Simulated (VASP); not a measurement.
# Settings for CH₄: self-consistent run

CH₄, molecule in box, 5 atoms in the cell. LDA; PAW potentials C, H (LDA set). VASP 6.6.1. The cell is changed on purpose: last atom moved by 0.05 Å along z.

Wanted: energy within 2 meV/atom; forces within 0.01 eV/Å.

What the run is for: forces; Accuracy asked: standard.

POSCAR:
```
H4C
1.0
   11.0000000000      0.0000000000      0.0000000000
    0.0000000000     11.0000000000      0.0000000000
    0.0000000000      0.0000000000     11.0000000000
C H
1 4
Direct
    0.5138454500      0.5088227300      0.4827772700
    0.5283000000      0.4867136400      0.5782500000
    0.4223272700      0.5447500000      0.4706954500
    0.5247272700      0.4270500000      0.4279318200
    0.5800363600      0.5767681800      0.4587863600
```

The series start from Plane-wave cutoff (eV): 520; Projection operators (LREAL): Auto, ROPT -0.00025; Electronic algorithm: ALGO=Normal; Support grid and gradient cutoff: ADDGRID=False GGA_COMPAT=False; Density mixing: defaults. Each series keeps the choices made before it, and each single choice may use up half of a tolerance.

## Plane-wave cutoff (eV)

| Plane-wave cutoff (eV) | Energy less reference (meV/atom) | Forces, largest deviation (eV/Å) | SCF iterations | Time (s) |
|---|---|---|---|---|
| 400 | 5.3 | 0.042 | 24 | 17 |
| 460 | 3.6 | 0.016 | 24 | 22 |
| 520 | 2.8 | 0.011 | 24 | 31 |
| 600 | 1.4 | 0.007 | 24 | 37 |
| 720 (reference) | 0.0 | 0.000 | 24 | 44 |

Chosen: 720; the next looser run is off by more than half of the tolerance, so convergence isn't shown beyond this value.

## Projection operators (LREAL)

| Projection operators (LREAL) | Energy less reference (meV/atom) | Forces, largest deviation (eV/Å) | SCF iterations | Time (s) |
|---|---|---|---|---|
| Auto, ROPT -0.005 | -0.3 | 0.105 | 24 | 38 |
| Auto, ROPT -0.002 | -0.4 | 0.105 | 24 | 38 |
| Auto, ROPT -0.001 | -0.2 | 0.008 | 24 | 45 |
| Auto, ROPT -0.0005 | 0.1 | 0.006 | 24 | 42 |
| Auto, ROPT -0.00025 | 0.0 | 0.001 | 24 | 44 |
| Auto, ROPT -0.0001 | 0.0 | 0.001 | 24 | 42 |
| False (reference) | 0.0 | 0.000 | 24 | 40 |

Chosen: Auto, ROPT -0.00025, the loosest value from which every tighter one stays within half of the tolerance.

Taking the looser value saves no time here.

## Electronic algorithm

| Electronic algorithm | Energy less reference (meV/atom) | Forces, largest deviation (eV/Å) | SCF iterations | Time (s) |
|---|---|---|---|---|
| ALGO=Normal | 0.0 | 0.000 | 24 | 44 |
| ALGO=Fast | 0.0 | 0.002 | 27 | 47 |
| ALGO=VeryFast | 4866.1 | 13.151 | 91 | 176 |
| ALGO=All ISEARCH=1 | 0.0 | 0.000 | 22 | 41 |
| ALGO=All ISEARCH=0 | 0.0 | 0.000 | 22 | 43 |
| ALGO=Damped TIME=0.4 | 0.0 | 0.000 | 27 | 37 |
| ALGO=Damped TIME=0.1 | 0.0 | 0.001 | 50 | 67 |

Chosen: ALGO=Normal; no other choice that stays within half of the tolerance saves 30 % of the time.

## Support grid and gradient cutoff

| Support grid and gradient cutoff | Energy less reference (meV/atom) | Forces, largest deviation (eV/Å) | SCF iterations | Time (s) |
|---|---|---|---|---|
| ADDGRID=False GGA_COMPAT=False | 0.0 | 0.000 | 24 | 44 |
| ADDGRID=True GGA_COMPAT=False | 0.0 | 0.000 | 24 | 105 |
| ADDGRID=False GGA_COMPAT=True | 0.0 | 0.000 | 24 | 45 |

Chosen: ADDGRID=False GGA_COMPAT=False.

## Density mixing

| Density mixing | Energy less reference (meV/atom) | Forces, largest deviation (eV/Å) | SCF iterations | Time (s) |
|---|---|---|---|---|
| defaults | 0.0 | 0.000 | 24 | 44 |
| AMIN=0.01 | 0.0 | 0.000 | 24 | 47 |
| AMIX=0.2 AMIN=0.01 | 0.0 | 0.000 | 27 | 54 |
| BMIX=3.0 AMIN=0.01 | 0.0 | 0.000 | 42 | 79 |
| AMIX=0.1 BMIX=0.0001 | 0.0 | 0.002 | 22 | 43 |
| MAXMIX=-10 | 0.0 | 0.000 | 24 | 47 |
| AMIX=0.1 | 0.0 | 0.002 | 22 | 44 |

Chosen: defaults.

## All choices together

| Input | Energy less reference (meV/atom) | Forces, largest deviation (eV/Å) | Time (s) |
|---|---|---|---|
| the program's defaults (naive) | 7.7 | 0.339 | 6.2 |
| chosen settings | 0.0 | 0.001 | 44 |
| reference settings throughout | 0.0 | 0.000 | 40 |

The chosen settings stay within the tolerance of the reference run, but the reference itself isn't shown to be converged in: Plane-wave cutoff (eV).

## The input

INCAR:
```
GGA = CA
ISMEAR = 0
SIGMA = 0.03
LWAVE = False
LCHARG = False
ISIF = 0
PREC = Accurate
LASPH = True
LREAL = Auto
ALGO = Normal
EDIFF = 1E-6
NELM = 120
GGA_COMPAT = False
ENCUT = 720
EFERMI = MIDGAP
NELMDL = -8
ROPT = -0.00025 -0.00025
ADDGRID = False
```

KPOINTS:
```
k-points
0
Gamma
  1 1 1
```

Commands:
```
cat potpaw_LDA.64/C/POTCAR potpaw_LDA.64/H/POTCAR > POTCAR
mpirun -np 1 vasp_gam > vasp.out
```

The chosen input took VASP 6.6.1 44 s on 1 core (Intel Xeon 6975P-C (Granite Rapids)), a shared host.

## An input that fails: damping step far too long, with further changes

The electronic loop stops at its limit of 87 steps.

Changes against the starting input:
```
- ALGO = Normal
- NELM = 120
+ ALGO = Damped
+ NELM = 87
+ TIME = 2.0
```
